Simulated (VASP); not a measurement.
# Li3Pb (P1) in VASP: single point with PBE

Aim: the single point of Li3Pb with PBE.

Everything below comes from runs of VASP 6.6.1. Logs are shortened: lines on timing, memory, paths and dates and some standing lists are left out, and cuts for length are marked.

### Step 1. The cell of the first run

The typed cell holds 4 atoms: a = 4.570 Å, b = 4.422 Å, c = 4.822 Å, α = 59.82°, β = 57.85°, γ = 60.10°.

### Step 2. Single point, PBE

The input, INCAR:

```
PREC = Accurate ; ENCUT = 520
EDIFF = 1E-7 ; ISMEAR = -1
SIGMA = 0.1 ; LREAL = F
LASPH = T ; NELM = 100
ALGO = Normal ; ISIF = 2
LWAVE = F ; LCHARG = F
GGA = PE ; NBANDS = 20
```

The input, KPOINTS:

```
regular mesh
0
Gamma
  4 4 4
```

The input, POSCAR:

```
Li3Pb
1.0
    0.0680600000      3.3549280000      3.1019000000
    3.1760220000      0.0940280000      3.0759320000
    3.3321580000      3.4850960000     -0.0621080000
Pb Li
1 3
Direct
    0.0334873170     -0.0023160353      0.9876721429
    0.4929488432      0.5543639631      0.4326957962
    0.2657457902      0.2855448230      0.2681027435
    0.7546725702      0.7593693375      0.7652684125
```

Potentials or basis: VASP PAW PBE potentials, release 64 (Pb_d, Li_sv).

On the command line:

```
$ cat potpaw_PBE.64/Pb_d/POTCAR potpaw_PBE.64/Li_sv/POTCAR > POTCAR
$ mpirun -np 1 vasp_std > vasp.out
```

OUTCAR:

```text
PREC = Accurate
   ENCUT = 520
   EDIFF = 1E-7
   ISMEAR = -1
   LREAL = F
   LASPH = T
   NELM = 100
   ISIF = 2
   GGA = PE

 ion  position               nearest neighbor table
   1  0.033  0.998  0.988-   3 2.61   4 2.65   4 2.77   3 2.79   4 2.80   3 2.83   4 3.01   3 3.03
                             2 3.05   2 3.08   2 3.19   2 3.22   2 3.26
   2  0.493  0.554  0.433-   3 2.49   4 2.58   1 3.05   1 3.08   1 3.19   1 3.22   1 3.26
   3  0.266  0.286  0.268-   2 2.49   1 2.61   1 2.79   1 2.83   1 3.03
   4  0.755  0.759  0.765-   2 2.58   1 2.65   1 2.77   1 2.80   1 3.01

  LATTYP: Found a triclinic cell.
 ALAT       =     4.5696780695
 B/A-ratio  =     1.3656686774
 C/A-ratio  =     0.9858109359
 COS(alpha) =     0.0113088074
 COS(beta)  =     0.5250793899
 COS(gamma) =     0.6742597396

  Lattice vectors:

 A1 = (  -0.0680600000,  -3.3549280000,  -3.1019000000)
 A2 = (   0.0880760000,   0.0361400000,  -6.2399400000)
 A3 = (   3.1079620000,  -3.2609000000,  -0.0259680000)

Analysis of symmetry for initial positions (statically):
=====================================================================
 Subroutine PRICEL returns:
 Original cell was already a primitive cell.

 Routine SETGRP: Setting up the symmetry group for a
 triclinic supercell.

 Subroutine GETGRP returns: Found  1 space group operations
 (whereof  1 operations were pure point group operations)
 out of a pool of  2 trial point group operations.

The static configuration has the point symmetry C_1 .

Analysis of symmetry for dynamics (positions and initial velocities):
=====================================================================
 Subroutine PRICEL returns:
 Original cell was already a primitive cell.

 Routine SETGRP: Setting up the symmetry group for a
 triclinic supercell.

 Subroutine GETGRP returns: Found  1 space group operations
 (whereof  1 operations were pure point group operations)
 out of a pool of  2 trial point group operations.

The dynamic configuration has the point symmetry C_1 .

 Subroutine INISYM returns: Found  1 space group operations
 (whereof  1 operations are pure point group operations),
 and found     1 'primitive' translations

----------------------------------------------------------------------------------------

                                     Primitive cell

  volume of cell :      67.6803

  direct lattice vectors                    reciprocal lattice vectors
     0.068060000  3.354928000  3.101900000    -0.158476705  0.154354232  0.158915048
     3.176022000  0.094028000  3.075932000     0.162806307 -0.152780661  0.161671079
     3.332158000  3.485096000 -0.062108000     0.148165096  0.142469052 -0.157341478

  length of vectors
     4.569678069  4.422365281  4.822139408     0.272385917  0.275654425  0.258856461

  position of ions in fractional coordinates (direct lattice)
     0.033487317  0.997683965  0.987672143
     0.492948843  0.554363963  0.432695796
     0.265745790  0.285544823  0.268102744
     0.754672570  0.759369337  0.765268412

  ion indices of the primitive-cell ions
   primitive index   ion index
                 1           1
                 2           2
                 3           3
                 4           4

----------------------------------------------------------------------------------------

 KPOINTS: regular mesh

Automatic generation of k-mesh.
 Grid dimensions read from file:
 generate k-points for:    4    4    4

 Generating k-lattice:

  Cartesian coordinates                     Fractional coordinates (reciprocal lattice)
    -0.039619176  0.038588558  0.039728762     0.250000000  0.000000000 -0.000000000
     0.040701577 -0.038195165  0.040417770    -0.000000000  0.250000000 -0.000000000
     0.037041274  0.035617263 -0.039335369    -0.000000000  0.000000000  0.250000000

  Length of vectors
     0.068096479  0.068913606  0.064714115

  Shift w.r.t. Gamma in fractional coordinates (k-lattice)
     0.000000000  0.000000000  0.000000000

 Subroutine IBZKPT returns following result:
 ===========================================

 Found     36 irreducible k-points:

 Following reciprocal coordinates:
            Coordinates               Weight
  0.000000  0.000000  0.000000      1.000000
  0.250000  0.000000 -0.000000      2.000000
  0.500000  0.000000 -0.000000      1.000000
  0.000000  0.250000  0.000000      2.000000
  0.250000  0.250000  0.000000      2.000000
  0.500000  0.250000 -0.000000      2.000000
[... 16 lines left out ...]
  0.000000 -0.250000  0.250000      2.000000
  0.250000 -0.250000  0.250000      2.000000
 [... further k-points ...]
   k-points           NKPTS =     36   k-points in BZ     NKDIM =     36   number of bands    NBANDS=     20
   number of dos      NEDOS =    301   number of ions     NIONS =      4
   total plane-waves  NPLWV =  46656
   dimension x,y,z NGX =    36 NGY =   36 NGZ =   36
   dimension x,y,z NGXF=    72 NGYF=   72 NGZF=   72
   ions per type =               1   3
   NGX,Y,Z   is equivalent  to a cutoff of  13.10, 13.53, 12.41 a.u.
   NGXF,Y,Z  is equivalent  to a cutoff of  26.19, 27.07, 24.82 a.u.
 SYSTEM =  unknown system
   PREC   = accura    normal or accurate (medium, high low for compatibility)
   ISTART =      0    job   : 0-new  1-cont  2-samecut
   ICHARG =      2    charge: 1-file 2-atom 10-const
   ISPIN  =      1    spin polarized calculation?
   LNONCOLLINEAR =      F non collinear calculations
   LSORBIT =      F    spin-orbit coupling
   LASPH  =      T    aspherical Exc in radial PAW
   ENCUT  =  520.0 eV  38.22 Ry    6.18 a.u.   8.50  8.22  8.97*2*pi/ulx,y,z
   NELM   =    100;   NELMIN=  2; NELMDL= -5     # of ELM steps
   EDIFF  = 0.1E-06   stopping-criterion for ELM
   LREAL  =      F    real-space projection
   EDIFFG = 0.1E-05   stopping-criterion for IOM
   NSW    =      0    number of steps for IOM
   IBRION =     -1    ionic relax: 0-MD 1-quasi-New 2-CG
   NFREE  =      0    steps in history (QN), initial steepest desc. (CG)
   ISIF   =      2    stress and relaxation
   ISYM   =      2    0-nonsym 1-usesym 2-fastsym
   POTIM  = 0.5000    time-step for ionic-motion
   TEBEG  =    0.0;   TEEND  =   0.0 temperature during run
   PSTRESS=    0.0 pullay stress
   NELECT =      23.0000    total number of electrons
   NUPDOWN=      -1.0000    fix difference up-down
   EMIN   =  10.00;   EMAX   =-10.00  energy-range for DOS
   EFERMI =   0.00;   METHOD = LEGACY
   ISMEAR =    -1;   SIGMA  =   0.10  broadening in eV -4-tet -1-fermi 0-gaus
   EFERMI_NEDOS =   21; number of points for ismear=-14 and -15
   IALGO  =     38    algorithm
   IMIX   =      4    mixing-type and parameters
     AMIX     =   0.40;   BMIX     =  1.00
     AMIX_MAG =   1.60;   BMIX_MAG =  1.00
  volume/ion in A,a.u.               =      16.92       114.18
  Fermi-wavevector in a.u.,A,eV,Ry     =   1.142431  2.158881 17.757620  1.305148
  Thomas-Fermi vector in A             =   2.279129
   LORBIT       =      0    0 simple, 1 ext, 2 COOP (PROOUT), +10 PAW based schemes
   GGA     = PE    functional components
   LHFCALC =     F    Hartree Fock is set to
   AEXX    =    0.0000 exact exchange contribution
   IVDW    =     0    specifies the selected vdW correction
   LEPSILON=     F    determine dielectric tensor
   LRPA    =     F    only Hartree local field effects (RPA)
 non-spin polarized calculation
  energy-cutoff  :      520.00
  volume of cell :       67.68
 maximum number of plane-waves:      1835
 NGX is ok and might be reduce to    36
   NGX = 17   NGY = 17   NGZ = 17

 number of electron      23.0000000 magnetization

 Free energy of the ion-electron system (eV)
  ---------------------------------------------------
  ext. energy  EPLUGINS =         0.00000000
  ---------------------------------------------------
  free energy    TOTEN  =       -10.36775265 eV

  energy without entropy =      -10.34013915  energy(sigma->0) =      -10.35394590

 E-fermi :   4.4004     XC(G=0):  -9.1018

 val. band max:        4.3976164646   @ k =   0.2500   0.2500   0.5000
 cond. band min:       4.4637559771   @ k =   0.0000  -0.2500   0.2500
 fundamental gap:      0.0661395124
 Fermi energy:         4.4003589419

 k-point     1 :       0.0000    0.0000    0.0000
  band No.  band energies     occupation
      1     -42.1384      2.00000
      2     -41.6970      2.00000
      3     -41.6638      2.00000
      4     -12.0781      2.00000
      5     -12.0612      2.00000
      6     -12.0433      2.00000
[... 12 lines left out ...]
     19      10.4779      0.00000
     20      12.0434      0.00000

 k-point     2 :       0.2500    0.0000   -0.0000
  band No.  band energies     occupation
      1     -42.1377      2.00000
      2     -41.6968      2.00000
      3     -41.6644      2.00000
      4     -12.0693      2.00000
      5     -12.0488      2.00000
      6     -12.0355      2.00000
[... 12 lines left out ...]
     19      12.0273      0.00000
     20      14.3496      0.00000

 k-point     3 :       0.5000    0.0000   -0.0000
  band No.  band energies     occupation
      1     -42.1370      2.00000
      2     -41.6966      2.00000
      3     -41.6650      2.00000
      4     -12.0610      2.00000
      5     -12.0384      2.00000
      6     -12.0340      2.00000
[... 12 lines left out ...]
     19      14.0879      0.00000
     20      14.2571      0.00000

 k-point     4 :       0.0000    0.2500    0.0000
  band No.  band energies     occupation
      1     -42.1376      2.00000
      2     -41.6970      2.00000
      3     -41.6642      2.00000
      4     -12.0694      2.00000
      5     -12.0485      2.00000
      6     -12.0356      2.00000
[... 429 lines left out ...]
 k-point    23 :       0.0000   -0.2500    0.2500
  band No.  band energies     occupation
      1     -42.1371      2.00000
      2     -41.6967      2.00000
      3     -41.6649      2.00000
      4     -12.0621      2.00000
      5     -12.0447      2.00000
      6     -12.0264      2.00000
[... 12 lines left out ...]
     19      12.9827      0.00000
     20      14.7013      0.00000

 k-point    24 :       0.2500   -0.2500    0.2500
  band No.  band energies     occupation
      1     -42.1369      2.00000
      2     -41.6970      2.00000
      3     -41.6646      2.00000
      4     -12.0612      2.00000
      5     -12.0329      2.00000
      6     -12.0269      2.00000
[... 12 lines left out ...]
     19      13.9198      0.00000
     20      14.4192      0.00000

 [... further k-points ...]

------------------------ aborting loop because EDIFF is reached ----------------------------------------

  FORCE on cell =-STRESS in cart. coord.  units (eV):
  Direction    XX          YY          ZZ          XY          YZ          ZX
  --------------------------------------------------------------------------------------
  -------------------------------------------------------------------------------------
  Total        1.3845979      1.7593322      1.9997010     -1.2126788     -0.0215892      0.5501667
  in kB       32.7771876     41.6481650     47.3383449    -28.7073954     -0.5110753     13.0239378
  external PRESSURE =      40.5878992 kB  Pullay stress =       0.0000000 kB

 VOLUME and BASIS-vectors are now :
 -----------------------------------------------------------------------------
  energy-cutoff  :      520.00
  volume of cell :       67.68
      direct lattice vectors                 reciprocal lattice vectors
     0.068060000  3.354928000  3.101900000    -0.158476705  0.154354232  0.158915048
     3.176022000  0.094028000  3.075932000     0.162806307 -0.152780661  0.161671079
     3.332158000  3.485096000 -0.062108000     0.148165096  0.142469052 -0.157341478

 POSITION                                       TOTAL-FORCE (eV/Angst)
 -----------------------------------------------------------------------------------
      6.46203      3.64829      3.11134         0.678647     -0.236869      0.074278
      3.23603      3.21392      3.20739         0.229242      0.604837     -0.023531
      1.81834      1.85277      1.68598        -0.559066     -0.182463     -0.400667
      5.01313      5.27031      4.62916        -0.348824     -0.185505      0.349919
 -----------------------------------------------------------------------------------
    total drift:                               -0.000645     -0.000411      0.000528

  FREE ENERGIE OF THE ION-ELECTRON SYSTEM (eV)
  ---------------------------------------------------
  free  energy   TOTEN  =       -10.3677526545 eV

  energy  without entropy=      -10.3401391544  energy(sigma->0) =      -10.35394590
```

Wall time 31 s (1 thread of AMD EPYC 9R45 (Zen 5), shared host); peak memory 0.19 GiB.

What came out:

* Free energy: -10.3678 eV
* Largest force: 0.723 eV/Å
* Band gap on the k mesh: zero (an odd number of electrons rules out a gap without spin polarisation)

Forces on the atoms (eV/Å):
```
Pb   0.679 -0.237  0.074
Li   0.229  0.605 -0.024
Li  -0.559 -0.182 -0.401
Li  -0.349 -0.186  0.350
```

Caveat: the k points lie up to 0.43 Å⁻¹ apart, too coarse for converged energies and pressures of a metal; the cutoff is under 1.25 times the usual one of these potentials, so pressure, stress and relaxed cells hold a basis-set (Pulay) error; spin-orbit coupling is left out, which moves the levels of the heavy elements.

The gap in the log of VASP goes by the Fermi energy; the results here count the filled bands.